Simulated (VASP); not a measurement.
Level of theory: PBEsol GGA, VASP's PBE PAW potentials (set 64) (plane waves; VASP).

VASP input:

**INCAR**
```
ALGO = Normal
EDIFF = 1E-8
ENCUT = 400
GGA = PS
IBRION = 8
ISMEAR = 0
LASPH = .True.
LCHARG = .False.
LEPSILON = .True.
LMAXMIX = 4
LREAL = .False.
LWAVE = .False.
NELM = 100
NSW = 1
PREC = Accurate
SIGMA = 0.01
SYSTEM = BaS3
```

**KPOINTS**
```
Regular mesh
0
Gamma
 4 4 6
```

**POSCAR**
```
BaS3
13.6525910
  0.5000000071   0.0000000000   0.0000000000
  0.0000000000   0.5000000071   0.0000000000
  0.0000000000   0.0000000000   0.3019241923
Ba S
2 6
Cart
  0.0000000000   0.5000000071   0.0000000000
  0.2500000035   0.2500000035   0.3019241923
  0.0000000000   0.2500000035   0.0625865680
  0.2500000035   0.5000000071   0.2393376244
  0.0903375192   0.1596624844   0.1451626455
  0.3403375227   0.0903375192   0.1567615469
  0.1596624844   0.4096624879   0.1567615469
  0.4096624879   0.3403375227   0.1451626455
```

POTCAR, in this order: Ba_sv S (PBE.64 set). Program: vasp_std.

The run wrote:

**OSZICAR**
```
...
RMM:  12    -0.225120481623E+00   -0.31429E-07    0.39741E-08  8664   0.111E-04    0.328E-06
RMM:  13    -0.225120500640E+00   -0.19017E-07    0.88524E-08  8446   0.998E-05    0.144E-06
RMM:  14    -0.225120503694E+00   -0.30543E-08    0.68189E-08  7924   0.950E-05    0.885E-07
 Linear response progress:
  Degree of freedom:   2/  6
       N       E                     dE             d eps       ncg     rms          rms(c)
RMM:   1    -0.188425168331E+00   -0.18843E+00    0.19580E-01  5544   0.191E+00
RMM:   2    -0.195556054909E+00   -0.71309E-02   -0.30320E-02  5445   0.456E-01    0.879E-02
RMM:   3    -0.196180734078E+00   -0.62468E-03   -0.11149E-03  5442   0.117E-01    0.548E-02
RMM:   4    -0.196344459163E+00   -0.16373E-03   -0.16489E-04  5185   0.529E-02    0.123E-02
RMM:   5    -0.196433628072E+00   -0.89169E-04   -0.18068E-05  5935   0.130E-02    0.478E-03
RMM:   6    -0.196482476031E+00   -0.48848E-04   -0.23518E-06  5827   0.486E-03    0.113E-03
RMM:   7    -0.196484842315E+00   -0.23663E-05   -0.14415E-07  6293   0.167E-03    0.358E-04
RMM:   8    -0.196485565792E+00   -0.72348E-06   -0.10840E-06  6001   0.736E-04    0.111E-04
RMM:   9    -0.196484792884E+00    0.77291E-06   -0.82594E-08  6661   0.308E-04    0.295E-05
RMM:  10    -0.196484788449E+00    0.44347E-08    0.13564E-08  6814   0.150E-04    0.182E-05
 Linear response progress:
  Degree of freedom:   3/  6
       N       E                     dE             d eps       ncg     rms          rms(c)
RMM:   1    -0.123058811955E+00   -0.12306E+00   -0.14509E-03  8342   0.151E+00
RMM:   2    -0.114845894910E+00    0.82129E-02   -0.95189E-03  5502   0.391E-01    0.352E-01
RMM:   3    -0.114888688675E+00   -0.42794E-04   -0.10749E-03  6267   0.972E-02    0.187E-01
RMM:   4    -0.115141801535E+00   -0.25311E-03   -0.20013E-04  6455   0.510E-02    0.376E-02
RMM:   5    -0.115180485087E+00   -0.38684E-04   -0.19915E-05  7059   0.148E-02    0.844E-03
RMM:   6    -0.115171417595E+00    0.90675E-05   -0.56049E-06  7213   0.647E-03    0.265E-03
RMM:   7    -0.115173235168E+00   -0.18176E-05    0.50719E-07  7697   0.211E-03    0.101E-03
RMM:   8    -0.115175156802E+00   -0.19216E-05   -0.85279E-07  7529   0.803E-04    0.319E-04
RMM:   9    -0.115175204677E+00   -0.47876E-07    0.11035E-06  7823   0.343E-04    0.905E-05
RMM:  10    -0.115175199621E+00    0.50564E-08    0.62704E-07  8038   0.165E-04    0.246E-05
RMM:  11    -0.115175342339E+00   -0.14272E-06   -0.16219E-07  8256   0.916E-05    0.125E-05
RMM:  12    -0.115175323088E+00    0.19251E-07    0.64247E-07  8435   0.616E-05    0.370E-06
RMM:  13    -0.115175333260E+00   -0.10172E-07    0.43449E-07  8292   0.532E-05    0.150E-06
RMM:  14    -0.115175330379E+00    0.28810E-08    0.50702E-07  7810   0.507E-05    0.439E-07
RMM:  15    -0.115175330639E+00   -0.25989E-09    0.46143E-07  6570   0.500E-05    0.145E-07
RMM:  16    -0.115175330385E+00    0.25370E-09    0.48871E-07  5942   0.498E-05    0.597E-08
 Linear response progress:
  Degree of freedom:   4/  6
       N       E                     dE             d eps       ncg     rms          rms(c)
RMM:   1    -0.111402739849E+00   -0.11140E+00   -0.30933E-02  4005   0.142E+00
RMM:   2    -0.102542893996E+00    0.88598E-02   -0.73084E-03  2955   0.329E-01    0.353E-01
RMM:   3    -0.102300541530E+00    0.24235E-03   -0.10070E-03  3214   0.888E-02    0.188E-01
RMM:   4    -0.102233753998E+00    0.66788E-04   -0.27808E-04  3259   0.447E-02    0.488E-02
RMM:   5    -0.102220917951E+00    0.12836E-04    0.12779E-06  3526   0.133E-02    0.891E-03
RMM:   6    -0.102219586897E+00    0.13311E-05    0.17826E-05  3539   0.566E-03    0.268E-03
RMM:   7    -0.102226070813E+00   -0.64839E-05   -0.37852E-06  3844   0.175E-03    0.857E-04
RMM:   8    -0.102225733246E+00    0.33757E-06    0.64142E-07  3933   0.594E-04    0.209E-04
RMM:   9    -0.102225495031E+00    0.23821E-06    0.77349E-08  4098   0.231E-04    0.953E-05
RMM:  10    -0.102225374267E+00    0.12076E-06    0.17106E-07  3825   0.140E-04    0.256E-05
RMM:  11    -0.102225368351E+00    0.59163E-08   -0.24175E-07  4242   0.844E-05    0.848E-06
RMM:  12    -0.102225421205E+00   -0.52855E-07   -0.33152E-07  4089   0.708E-05    0.563E-06
RMM:  13    -0.102225412401E+00    0.88046E-08   -0.38859E-08  4168   0.639E-05    0.158E-06
 Linear response progress:
  Degree of freedom:   5/  6
       N       E                     dE             d eps       ncg     rms          rms(c)
RMM:   1    -0.124515544867E+00   -0.12452E+00   -0.54287E-02  7979   0.149E+00
RMM:   2    -0.115612705684E+00    0.89028E-02   -0.92965E-03  5619   0.384E-01    0.277E-01
RMM:   3    -0.115878774927E+00   -0.26607E-03   -0.10193E-03  6365   0.974E-02    0.147E-01
RMM:   4    -0.116228820826E+00   -0.35005E-03   -0.42422E-04  6525   0.563E-02    0.293E-02
RMM:   5    -0.116194654789E+00    0.34166E-04   -0.57082E-05  6915   0.165E-02    0.112E-02
RMM:   6    -0.116164504473E+00    0.30150E-04   -0.16098E-05  7279   0.722E-03    0.424E-03
RMM:   7    -0.116173125480E+00   -0.86210E-05   -0.28653E-05  7785   0.257E-03    0.130E-03
RMM:   8    -0.116172696339E+00    0.42914E-06    0.32075E-06  7982   0.107E-03    0.486E-04
RMM:   9    -0.116174474816E+00   -0.17785E-05   -0.58328E-06  8207   0.501E-04    0.136E-04
RMM:  10    -0.116174424933E+00    0.49884E-07    0.31615E-06  8592   0.219E-04    0.545E-05
RMM:  11    -0.116174451292E+00   -0.26359E-07   -0.14482E-06  8478   0.112E-04    0.143E-05
RMM:  12    -0.116174400587E+00    0.50705E-07   -0.88906E-09  9003   0.723E-05    0.847E-06
RMM:  13    -0.116174403564E+00   -0.29773E-08   -0.16480E-07  8837   0.609E-05    0.202E-06
RMM:  14    -0.116174399437E+00    0.41271E-08    0.15755E-07  8530   0.574E-05    0.730E-07
RMM:  15    -0.116174394923E+00    0.45133E-08    0.17357E-07  6723   0.562E-05    0.248E-07
RMM:  16    -0.116174391447E+00    0.34762E-08    0.17646E-07  5910   0.560E-05    0.130E-07
RMM:  17    -0.116174390609E+00    0.83827E-09    0.19501E-07  5768   0.560E-05    0.342E-08
 Linear response progress:
  Degree of freedom:   6/  6
       N       E                     dE             d eps       ncg     rms          rms(c)
RMM:   1    -0.115803741947E+00   -0.11580E+00   -0.57465E-02  4898   0.145E+00
RMM:   2    -0.107567772728E+00    0.82360E-02   -0.99831E-03  3674   0.374E-01    0.267E-01
RMM:   3    -0.107783073912E+00   -0.21530E-03   -0.79783E-04  4147   0.940E-02    0.139E-01
RMM:   4    -0.108194530559E+00   -0.41146E-03   -0.22637E-04  4302   0.526E-02    0.278E-02
RMM:   5    -0.108217461563E+00   -0.22931E-04   -0.46075E-05  4541   0.163E-02    0.964E-03
RMM:   6    -0.108205785330E+00    0.11676E-04   -0.18097E-05  4914   0.525E-03    0.495E-03
RMM:   7    -0.108208096767E+00   -0.23114E-05   -0.15070E-05  4887   0.222E-03    0.147E-03
RMM:   8    -0.108211917483E+00   -0.38207E-05   -0.10807E-05  5205   0.959E-04    0.394E-04
RMM:   9    -0.108212465522E+00   -0.54804E-06    0.65122E-06  5366   0.386E-04    0.137E-04
RMM:  10    -0.108213066600E+00   -0.60108E-06    0.50378E-07  5203   0.196E-04    0.473E-05
RMM:  11    -0.108212825215E+00    0.24139E-06    0.93397E-07  5759   0.982E-05    0.194E-05
RMM:  12    -0.108212790626E+00    0.34589E-07   -0.94490E-07  5645   0.639E-05    0.657E-06
RMM:  13    -0.108212813456E+00   -0.22830E-07   -0.82418E-08  5614   0.540E-05    0.261E-06
RMM:  14    -0.108212829559E+00   -0.16103E-07    0.26025E-08  5385   0.514E-05    0.821E-07
RMM:  15    -0.108212825131E+00    0.44284E-08    0.84764E-08  4565   0.504E-05    0.368E-07
 Linear response finished
```

**OUTCAR**
```
------------------------ aborting loop because EDIFF is reached ----------------------------------------

 HEAD OF MICROSCOPIC STATIC DIELECTRIC TENSOR (INDEPENDENT PARTICLE, excluding Hartree and local field effects)
 ------------------------------------------------------
           7.961631     0.000000     0.000000
           0.000000     7.961631     0.000000
           0.000000     0.000000     6.872372
 ------------------------------------------------------

 MACROSCOPIC STATIC DIELECTRIC TENSOR (including local field effects in DFT)
 ------------------------------------------------------
           6.999846     0.000000     0.000000
           0.000000     6.999846     0.000000
           0.000000     0.000000     6.049135
 ------------------------------------------------------

 PIEZOELECTRIC TENSOR (including local field effects)  for field in x, y, z        (e  Angst)
          XX          YY          ZZ          XY          YZ          ZX
  --------------------------------------------------------------------------------
  x     0.00000    -0.00000     0.00000     0.00000     1.65056     0.00000
  y     0.00000     0.00000    -0.00000     0.00000     0.00000     1.65056
  z     0.00000     0.00000     0.00000     1.39327     0.00000     0.00000

 PIEZOELECTRIC TENSOR (including local field effects)  for field in x, y, z        (C/m^2)
          XX          YY          ZZ          XY          YZ          ZX
  --------------------------------------------------------------------------------
  x     0.00000    -0.00000     0.00000     0.00000     0.13768     0.00000
  y     0.00000     0.00000    -0.00000     0.00000     0.00000     0.13768
  z     0.00000     0.00000     0.00000     0.11622     0.00000     0.00000

 BORN EFFECTIVE CHARGES (including local field effects) (in |e|, cummulative output)
 ---------------------------------------------------------------------------------
 ion    1
    1     3.04223    -0.38603    -0.00000
    2     0.38603     3.04223     0.00000
    3    -0.00000     0.00000     2.98780
 ion    2
    1     3.04223     0.38603     0.00000
    2    -0.38603     3.04223     0.00000
    3    -0.00000     0.00000     2.98780
 ion    3
    1    -0.04580    -1.14394     0.00000
    2    -1.14394    -0.04580     0.00000
    3    -0.00000     0.00000     0.40971
 ion    4
    1    -0.04580     1.14394    -0.00000
    2     1.14394    -0.04580    -0.00000
    3    -0.00000     0.00000     0.40971
 ion    5
    1    -1.49821    -0.11343    -0.28054
    2    -0.11343    -1.49821     0.28054
    3    -0.03297     0.03297    -1.69875
 ion    6
    1    -1.49821     0.11343     0.28054
    2     0.11343    -1.49821     0.28054
    3     0.03297     0.03297    -1.69875
 ion    7
    1    -1.49821     0.11343    -0.28054
    2     0.11343    -1.49821    -0.28054
    3    -0.03297    -0.03297    -1.69875
 ion    8
    1    -1.49821    -0.11343     0.28054
    2    -0.11343    -1.49821    -0.28054
    3     0.03297    -0.03297    -1.69875

   1 f  =   13.704679 THz    86.109035 2PiTHz  457.138872 cm-1    56.677971 meV
             X         Y         Z           dx          dy          dz
      0.000000  0.000000  0.000000     0.021627   -0.011542   -0.000000
      3.413148  3.413148  0.000000    -0.012362    0.021170    0.000000
      0.000000  3.413148  0.854469     0.024758    0.004548    0.000000
      3.413148  0.000000  3.267579    -0.527873   -0.527311    0.000000
      1.233341  2.179807  1.981846    -0.030846   -0.020415   -0.005104
      4.646489  1.233341  2.140201     0.272801    0.271819   -0.266512
      2.179807  5.592954  2.140201     0.272801    0.271819    0.266512
      5.592954  4.646489  1.981846    -0.030846   -0.020415    0.005104

   2 f  =   13.704679 THz    86.109035 2PiTHz  457.138872 cm-1    56.677971 meV
             X         Y         Z           dx          dy          dz
      0.000000  0.000000  0.000000    -0.011542   -0.021627   -0.000000
      3.413148  3.413148  0.000000     0.021170    0.012362   -0.000000
      0.000000  3.413148  0.854469    -0.527311    0.527873    0.000000
      3.413148  0.000000  3.267579     0.004548   -0.024758   -0.000000
      1.233341  2.179807  1.981846     0.271819   -0.272801    0.266512
      4.646489  1.233341  2.140201    -0.020415    0.030846   -0.005104
      2.179807  5.592954  2.140201    -0.020415    0.030846    0.005104
      5.592954  4.646489  1.981846     0.271819   -0.272801   -0.266512

   3 f  =   13.390360 THz    84.134112 2PiTHz  446.654326 cm-1    55.378054 meV
             X         Y         Z           dx          dy          dz
      0.000000  0.000000  0.000000     0.000000    0.000000    0.013910
      3.413148  3.413148  0.000000    -0.000000   -0.000000    0.013910
      0.000000  3.413148  0.854469     0.000000   -0.000000    0.444657
      3.413148  0.000000  3.267579     0.000000    0.000000    0.444657
      1.233341  2.179807  1.981846    -0.217991    0.217991   -0.236650
      4.646489  1.233341  2.140201     0.217991    0.217991   -0.236650
      2.179807  5.592954  2.140201    -0.217991   -0.217991   -0.236650
      5.592954  4.646489  1.981846     0.217991   -0.217991   -0.236650

   4 f  =   13.356955 THz    83.924225 2PiTHz  445.540067 cm-1    55.239903 meV
             X         Y         Z           dx          dy          dz
      0.000000  0.000000  0.000000    -0.000000   -0.000000   -0.000000
      3.413148  3.413148  0.000000     0.000000   -0.000000   -0.000000
      0.000000  3.413148  0.854469    -0.000000    0.000000   -0.470264
      3.413148  0.000000  3.267579     0.000000    0.000000    0.470264
      1.233341  2.179807  1.981846     0.197177   -0.197177    0.248331
      4.646489  1.233341  2.140201     0.197177    0.197177   -0.248331
      2.179807  5.592954  2.140201    -0.197177   -0.197177   -0.248331
      5.592954  4.646489  1.981846    -0.197177    0.197177    0.248331

   5 f  =    6.625753 THz    41.630835 2PiTHz  221.011335 cm-1    27.401901 meV
...
```
(Selected blocks of OUTCAR.)

The dielectric response may not be converged in the k-mesh; for small gaps it tends to come out too large.

The compound is BaS3 in the sg113 structure. It was relaxed first.
